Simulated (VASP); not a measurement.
Output of a VASP run:

### OSZICAR
```
       N       E                     dE             d eps       ncg     rms          rms(c)
DAV:   1    -0.117565400171E+03   -0.11757E+03   -0.86459E-05  3012   0.446E-02    0.141E-02
DAV:   2    -0.117565399114E+03    0.10566E-05   -0.15852E-04  3163   0.632E-02    0.104E-02
DAV:   3    -0.117565391311E+03    0.78031E-05   -0.64553E-05  2496   0.368E-02    0.389E-03
DAV:   4    -0.117565391102E+03    0.20969E-06   -0.29714E-06  2190   0.894E-03
   1 F= -.11756539E+03 E0= -.11756486E+03  d E =-.158404E-02
```

**OUTCAR**
```
------------------------ aborting loop because EDIFF is reached ----------------------------------------
  FORCE on cell =-STRESS in cart. coord.  units (eV):
  Direction    XX          YY          ZZ          XY          YZ          ZX
  --------------------------------------------------------------------------------------
  Total        3.3956686     -9.7224422     -1.0838344      0.0000000      0.0000000      0.0000000
  in kB       14.6891699    -42.0578746     -4.6885103      0.0000000      0.0000000      0.0000000
  external PRESSURE =     -10.6857383 kB  Pullay stress =       0.0000000 kB
  volume of cell :      370.37
      direct lattice vectors                 reciprocal lattice vectors
     3.249630910  0.000000000  0.000000000     0.307727255  0.000000000  0.000000000
     0.000000000  4.595672187  0.000000000     0.000000000  0.217596025  0.000000000
     0.000000000  0.000000000 24.800220854     0.000000000  0.000000000  0.040322222
 POSITION                                       TOTAL-FORCE (eV/Angst)
 -----------------------------------------------------------------------------------
      0.00000      0.00000      8.47938         0.000000      0.000000      0.018980
      1.62482      2.29784      9.87295         0.000000      0.000000      0.022658
      0.00000      0.00000     11.55884         0.000000      0.000000     -0.002010
      1.62482      2.29784     13.24138         0.000000      0.000000      0.002010
      0.00000      0.00000     14.92727         0.000000      0.000000     -0.022658
      1.62482      2.29784     16.32084         0.000000      0.000000     -0.018980
      1.62482      0.00000      9.93495         0.000000      0.000000     -0.017937
      0.00000      2.29784      8.41713         0.000000      0.000000      0.029314
      1.62482      0.00000     13.19967         0.000000      0.000000      0.027928
      0.00000      2.29784     11.60055         0.000000      0.000000     -0.027928
      1.62482      0.00000     16.38309         0.000000      0.000000     -0.029314
      0.00000      2.29784     14.86527         0.000000      0.000000      0.017937
 -----------------------------------------------------------------------------------
    total drift:                                0.000000      0.000000     -0.000000
  FREE ENERGIE OF THE ION-ELECTRON SYSTEM (eV)
  ---------------------------------------------------
  free  energy   TOTEN  =      -117.5653911016 eV

  energy  without entropy=     -117.5638070578  energy(sigma->0) =     -117.56486309

 total charge

# of ion       s       p       d       tot
------------------------------------------
    1        2.162   5.992   1.739   9.893
    2        2.171   6.039   1.653   9.863
    3        2.158   6.026   1.661   9.845
    4        2.158   6.026   1.661   9.845
    5        2.171   6.039   1.653   9.863
    6        2.162   5.992   1.739   9.893
    7        1.255   2.458   0.000   3.713
    8        1.266   2.381   0.000   3.647
    9        1.247   2.441   0.000   3.688
   10        1.247   2.441   0.000   3.688
   11        1.266   2.381   0.000   3.647
   12        1.255   2.458   0.000   3.713
--------------------------------------------------
tot         20.516  50.677  10.104  81.297
```
(Selected blocks of OUTCAR.)

**POSCAR**
```
ZrN(110) slab
1
    3.2496309098     0.0000000000     0.0000000000
    0.0000000000     4.5956721874     0.0000000000
    0.0000000000     0.0000000000    24.8002208542
Zr N
6 6
Direct
  0.0000000000   0.0000000000   0.3419074909
  0.5000000000   0.5000000000   0.3980991592
  0.0000000000   0.0000000000   0.4660782778
  0.5000000000   0.5000000000   0.5339217222
  0.0000000000   0.0000000000   0.6019008408
  0.5000000000   0.5000000000   0.6580925091
  0.5000000000   0.0000000000   0.4005994275
  0.0000000000   0.5000000000   0.3393973219
  0.5000000000   0.0000000000   0.5322399091
  0.0000000000   0.5000000000   0.4677600909
  0.5000000000   0.0000000000   0.6606026781
  0.0000000000   0.5000000000   0.5994005725
```

Task: Reconstruct the remaining input files.

Result: This is not unique; one that fits is the input of the run itself, PBE GGA, plane waves, VASP's PBE PAW potentials (set 64).

KPOINTS:
```
Automatic mesh
0
Gamma
9 6 1
0 0 0
```

**INCAR**
```
ALGO = Normal
DIPOL = 0.5 0.5 0.5
EDIFF = 1E-6
ENCUT = 450
GGA = PE
IDIPOL = 3
ISMEAR = 1
LASPH = T
LCHARG = F
LDIPOL = T
LMAXMIX = 4
LORBIT = 11
LREAL = F
LVHAR = T
LWAVE = F
NELM = 100
NELMIN = 4
PREC = Normal
SIGMA = 0.1
SYSTEM = ZrN(110) slab
```

POTCAR, in this order: Zr_sv N (PBE.64 set). Program: vasp_std. Read from the step before: WAVECAR.

At this cut-off the stress carries a Pulay error, which pulls relaxed volumes low.

The cell is a thin slab with vacuum, built from ZrN (rock salt): (110) face.
